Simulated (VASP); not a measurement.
# Zr2CO2 in VASP: single point with LDA

Aim: the single point of Zr2CO2 with LDA.

All numbers are computed with VASP 6.6.1; they aren't measurements. Logs are shortened: lines on timing, memory, paths and dates and some standing lists are left out, and cuts for length are marked.

### Step 1. The cell of the first run

The cell holds a slab with vacuum, 5 atoms: a = 3.220 Å, b = 3.220 Å, c = 22.600 Å, α = 90.00°, β = 90.00°, γ = 120.00°.

### Step 2. Single point, LDA

File INCAR:

```
PREC = Accurate
ENCUT = 520
EDIFF = 1E-6
ISMEAR = 0
SIGMA = 0.04
LREAL = F
LASPH = T
NELM = 120
ALGO = Normal
ISIF = 2
LWAVE = F
LCHARG = T
LDIPOL = T
IDIPOL = 3
DIPOL = 0.5 0.5 0.567
LELF = T
LVHAR = T
LVACPOTAV = T
NBANDS = 28
GGA_COMPAT = F
NELMDL = -8
```

File KPOINTS:

```
regular mesh
0
Gamma
  12 12 1
```

File POSCAR:

```
Zr2CO2
1.0
    3.2195001655      0.0000000000      0.0000000000
   -1.6097500828      2.7881689308      0.0000000000
    0.0000000000      0.0000000000     22.6000000000
O Zr C
2 2 1
Direct
    0.0000000000      0.0000000000      0.4649381828
    0.3333333333      0.6666666667      0.6691557026
    0.3333333333      0.6666666667      0.5056544340
    0.0000000000      0.0000000000      0.6284006258
    0.6666666667      0.3333333333      0.5670151882
```

Potentials or basis: VASP PAW LDA potentials, release 64 (O, Zr_sv, C).

Command:

```console
cat potpaw_LDA.64/O/POTCAR potpaw_LDA.64/Zr_sv/POTCAR potpaw_LDA.64/C/POTCAR > POTCAR
mpirun -np 1 vasp_std > vasp.out
```

OUTCAR:

```text
PREC = Accurate
   ENCUT = 520
   EDIFF = 1E-6
   ISMEAR = 0
   LREAL = F
   LASPH = T
   NELM = 120
   ISIF = 2
   NELMDL = -8

 ion  position               nearest neighbor table
   1  0.000  0.000  0.465-   3 2.07   3 2.07   3 2.07
   2  0.333  0.667  0.669-   4 2.07   4 2.07   4 2.07
   3  0.333  0.667  0.506-   1 2.07   1 2.07   1 2.07   5 2.32   5 2.32   5 2.32   4 3.34   4 3.34
                             4 3.34
   4  0.000  0.000  0.628-   2 2.07   2 2.07   2 2.07   5 2.32   5 2.32   5 2.32   3 3.34   3 3.34
                             3 3.34
   5  0.667  0.333  0.567-   3 2.32   3 2.32   3 2.32   4 2.32   4 2.32   4 2.32

  LATTYP: Found a hexagonal cell.
 ALAT       =     3.2195001655
 C/A-ratio  =     7.0197231987

  Lattice vectors:

 A1 = (   3.2195001655,   0.0000000000,   0.0000000000)
 A2 = (  -1.6097500828,   2.7881689308,   0.0000000000)
 A3 = (   0.0000000000,   0.0000000000,  22.6000000000)

Analysis of symmetry for initial positions (statically):
=====================================================================
 Subroutine PRICEL returns:
 Original cell was already a primitive cell.

 Routine SETGRP: Setting up the symmetry group for a
 hexagonal supercell.

 Subroutine GETGRP returns: Found  6 space group operations
 (whereof  6 operations were pure point group operations)
 out of a pool of 24 trial point group operations.

The static configuration has the point symmetry C_3v.

Analysis of symmetry for dynamics (positions and initial velocities):
=====================================================================
 Subroutine PRICEL returns:
 Original cell was already a primitive cell.

 Routine SETGRP: Setting up the symmetry group for a
 hexagonal supercell.

 Subroutine GETGRP returns: Found  6 space group operations
 (whereof  6 operations were pure point group operations)
 out of a pool of 24 trial point group operations.

The dynamic configuration has the point symmetry C_3v.

 Subroutine INISYM returns: Found  6 space group operations
 (whereof  6 operations are pure point group operations),
 and found     1 'primitive' translations

----------------------------------------------------------------------------------------

                                     Primitive cell

  volume of cell :     202.8691

  direct lattice vectors                    reciprocal lattice vectors
     3.219500165  0.000000000  0.000000000     0.310607221  0.179329163  0.000000000
    -1.609750083  2.788168931  0.000000000     0.000000000  0.358658326  0.000000000
     0.000000000  0.000000000 22.600000000     0.000000000  0.000000000  0.044247788

  length of vectors
     3.219500165  3.219500166 22.600000000     0.358658326  0.358658326  0.044247788

  position of ions in fractional coordinates (direct lattice)
     0.000000000  0.000000000  0.464938183
     0.333333333  0.666666667  0.669155703
     0.333333333  0.666666667  0.505654434
     0.000000000  0.000000000  0.628400626
     0.666666667  0.333333333  0.567015188

  ion indices of the primitive-cell ions
   primitive index   ion index
                 1           1
                 2           2
                 3           3
                 4           4
                 5           5

----------------------------------------------------------------------------------------

 KPOINTS: regular mesh

Automatic generation of k-mesh.
 Grid dimensions read from file:
 generate k-points for:   12   12    1

 Generating k-lattice:

  Cartesian coordinates                     Fractional coordinates (reciprocal lattice)
     0.025883935  0.014944097  0.000000000     0.083333333 -0.000000000  0.000000000
     0.000000000  0.029888194  0.000000000     0.000000000  0.083333333  0.000000000
     0.000000000  0.000000000  0.044247788     0.000000000  0.000000000  1.000000000

  Length of vectors
     0.029888194  0.029888194  0.044247788

  Shift w.r.t. Gamma in fractional coordinates (k-lattice)
     0.000000000  0.000000000  0.000000000

 Subroutine IBZKPT returns following result:
 ===========================================

 Found     19 irreducible k-points:

 Following reciprocal coordinates:
            Coordinates               Weight
  0.000000  0.000000  0.000000      1.000000
  0.083333  0.000000  0.000000      6.000000
  0.166667  0.000000  0.000000      6.000000
  0.250000  0.000000  0.000000      6.000000
  0.333333  0.000000  0.000000      6.000000
  0.416667  0.000000  0.000000      6.000000
[... 11 lines left out ...]
  0.333333  0.250000  0.000000     12.000000
  0.333333  0.333333  0.000000      2.000000
   k-points           NKPTS =     19   k-points in BZ     NKDIM =     19   number of bands    NBANDS=     28
   number of dos      NEDOS =    301   number of ions     NIONS =      5
   total plane-waves  NPLWV =  96768
   dimension x,y,z NGX =    24 NGY =   24 NGZ =  168
   dimension x,y,z NGXF=    48 NGYF=   48 NGZF=  336
   ions per type =               2   2   1
   NGX,Y,Z   is equivalent  to a cutoff of  12.39, 12.39, 12.36 a.u.
   NGXF,Y,Z  is equivalent  to a cutoff of  24.79, 24.79, 24.72 a.u.
 SYSTEM =  unknown system
   PREC   = accura    normal or accurate (medium, high low for compatibility)
   ISTART =      0    job   : 0-new  1-cont  2-samecut
   ICHARG =      2    charge: 1-file 2-atom 10-const
   ISPIN  =      1    spin polarized calculation?
   LNONCOLLINEAR =      F non collinear calculations
   LSORBIT =      F    spin-orbit coupling
   LASPH  =      T    aspherical Exc in radial PAW
   ENCUT  =  520.0 eV  38.22 Ry    6.18 a.u.   5.99  5.99 42.02*2*pi/ulx,y,z
   NELM   =    120;   NELMIN=  2; NELMDL= -8     # of ELM steps
   EDIFF  = 0.1E-05   stopping-criterion for ELM
   LREAL  =      F    real-space projection
   EDIFFG = 0.1E-04   stopping-criterion for IOM
   NSW    =      0    number of steps for IOM
   IBRION =     -1    ionic relax: 0-MD 1-quasi-New 2-CG
   NFREE  =      0    steps in history (QN), initial steepest desc. (CG)
   ISIF   =      2    stress and relaxation
   ISYM   =      2    0-nonsym 1-usesym 2-fastsym
   POTIM  = 0.5000    time-step for ionic-motion
   TEBEG  =    0.0;   TEEND  =   0.0 temperature during run
   PSTRESS=    0.0 pullay stress
   NELECT =      40.0000    total number of electrons
   NUPDOWN=      -1.0000    fix difference up-down
   EMIN   =  10.00;   EMAX   =-10.00  energy-range for DOS
   EFERMI =   0.00;   METHOD = LEGACY
   ISMEAR =     0;   SIGMA  =   0.04  broadening in eV -4-tet -1-fermi 0-gaus
   EFERMI_NEDOS =   21; number of points for ismear=-14 and -15
   IALGO  =     38    algorithm
   IMIX   =      4    mixing-type and parameters
     AMIX     =   0.40;   BMIX     =  1.00
     AMIX_MAG =   1.60;   BMIX_MAG =  1.00
  volume/ion in A,a.u.               =      40.57       273.81
  Fermi-wavevector in a.u.,A,eV,Ry     =   0.952846  1.800618 12.352947  0.907916
  Thomas-Fermi vector in A             =   2.081447
   LORBIT       =      0    0 simple, 1 ext, 2 COOP (PROOUT), +10 PAW based schemes
   GGA     = CA    functional components
   LHFCALC =     F    Hartree Fock is set to
   AEXX    =    0.0000 exact exchange contribution
   IVDW    =     0    specifies the selected vdW correction
   LEPSILON=     F    determine dielectric tensor
   LRPA    =     F    only Hartree local field effects (RPA)
 non-spin polarized calculation
 Gauss-broadening in eV      SIGMA  =   0.04
  energy-cutoff  :      520.00
  volume of cell :      202.87
 maximum number of plane-waves:      5512
 NGX is ok and might be reduce to    24
   NGX = 11   NGY = 11   NGZ = 85

 dipolmoment           0.000000      0.000000     -0.000001 electrons x Angstroem

 number of electron      40.0000004 magnetization

 dipolmoment           0.000000      0.000000      0.000254 electrons x Angstroem

 Free energy of the ion-electron system (eV)
  ---------------------------------------------------
  ext. energy  EPLUGINS =         0.00000000
  ---------------------------------------------------
  free energy    TOTEN  =       -51.43887768 eV

  energy without entropy =      -51.43887768  energy(sigma->0) =      -51.43887768

 E-fermi :  -1.2350     XC(G=0):  -4.0782

 val. band max:       -1.4786646605   @ k =   0.0000   0.0000   0.0000
 cond. band min:      -0.6556253734   @ k =   0.5000   0.0000   0.0000
 fundamental gap:      0.8230392872
 Fermi energy:        -1.2349698160

 k-point     1 :       0.0000    0.0000    0.0000
  band No.  band energies     occupation
      1     -49.7786      2.00000
      2     -49.7293      2.00000
      3     -28.4259      2.00000
      4     -28.0135      2.00000
      5     -27.6551      2.00000
      6     -27.6551      2.00000
[... 20 lines left out ...]
     27       3.0717      0.00000
     28       3.7899      0.00000

 k-point     2 :       0.0833    0.0000    0.0000
  band No.  band energies     occupation
      1     -49.7702      2.00000
      2     -49.7224      2.00000
      3     -28.4025      2.00000
      4     -28.0293      2.00000
      5     -27.7205      2.00000
      6     -27.7054      2.00000
[... 20 lines left out ...]
     27       3.2484      0.00000
     28       3.7070      0.00000

 k-point     3 :       0.1667    0.0000    0.0000
  band No.  band energies     occupation
      1     -49.7470      2.00000
      2     -49.7033      2.00000
      3     -28.3373      2.00000
      4     -28.1325      2.00000
      5     -27.9479      2.00000
      6     -27.8055      2.00000
[... 20 lines left out ...]
     27       3.6224      0.00000
     28       3.7252      0.00000

 k-point     4 :       0.2500    0.0000    0.0000
  band No.  band energies     occupation
      1     -49.7146      2.00000
      2     -49.6776      2.00000
      3     -28.3695      2.00000
      4     -28.2777      2.00000
      5     -28.2081      2.00000
      6     -27.8284      2.00000
[... 423 lines left out ...]
     27       4.7945      0.00000
     28       5.9355      0.00000

 k-point    18 :       0.3333    0.2500    0.0000
  band No.  band energies     occupation
      1     -49.6308      2.00000
      2     -49.6223      2.00000
      3     -28.6961      2.00000
      4     -28.6564      2.00000
      5     -28.2376      2.00000
      6     -28.1209      2.00000
[... 20 lines left out ...]
     27       5.0793      0.00000
     28       6.0240      0.00000

 k-point    19 :       0.3333    0.3333    0.0000
  band No.  band energies     occupation
      1     -49.6230      2.00000
      2     -49.6222      2.00000
      3     -28.6376      2.00000
      4     -28.6369      2.00000
      5     -28.3372      2.00000
      6     -28.1975      2.00000
[... 20 lines left out ...]
     27       5.5802      0.00000
     28       5.5818      0.00000

------------------------ aborting loop because EDIFF is reached ----------------------------------------

  FORCE on cell =-STRESS in cart. coord.  units (eV):
  Direction    XX          YY          ZZ          XY          YZ          ZX
  --------------------------------------------------------------------------------------
  -------------------------------------------------------------------------------------
  Total        3.0411749      3.0411749      0.1770529     -0.0000000      0.0000000     -0.0000000
  in kB       24.0179540     24.0179540      1.3982912     -0.0000000      0.0000000     -0.0000000
  external PRESSURE =      16.4780664 kB  Pullay stress =       0.0000000 kB

 VOLUME and BASIS-vectors are now :
 -----------------------------------------------------------------------------
  energy-cutoff  :      520.00
  volume of cell :      202.87
      direct lattice vectors                 reciprocal lattice vectors
     3.219500165  0.000000000  0.000000000     0.310607221  0.179329163  0.000000000
    -1.609750083  2.788168931  0.000000000     0.000000000  0.358658326  0.000000000
     0.000000000  0.000000000 22.600000000     0.000000000  0.000000000  0.044247788

 POSITION                                       TOTAL-FORCE (eV/Angst)
 -----------------------------------------------------------------------------------
      0.00000      0.00000     10.50760        -0.000000      0.000000     -0.071428
     -0.00000      1.85878     15.12292        -0.000000     -0.000000      0.057719
     -0.00000      1.85878     11.42779         0.000000     -0.000000      0.024028
      0.00000      0.00000     14.20185        -0.000000      0.000000     -0.017666
      1.60975      0.92939     12.81454        -0.000000      0.000000      0.007348
 -----------------------------------------------------------------------------------
    total drift:                                0.000000     -0.000000     -0.000006

  FREE ENERGIE OF THE ION-ELECTRON SYSTEM (eV)
  ---------------------------------------------------
  free  energy   TOTEN  =       -51.4388776825 eV

  energy  without entropy=      -51.4388776825  energy(sigma->0) =      -51.43887768

 vacuum level on the upper side and lower side of the slab         4.177         4.172
```

It took 2.8 min on 1 thread of Intel Xeon (Emerald Rapids), shared host; peak memory 0.3 GiB.

What came out:

| Quantity | Value |
| --- | --- |
| Free energy | -51.4389 eV |
| Largest force | 0.071 eV/Å |
| Band gap on the k mesh | 0.82 eV (least direct gap 1.80 eV) |

Forces in eV/Å, atoms in the order of the input:
```
O    0.000  0.000 -0.071
O    0.000  0.000  0.058
Zr   0.000  0.000  0.024
Zr   0.000  0.000 -0.018
C    0.000  0.000  0.007
```
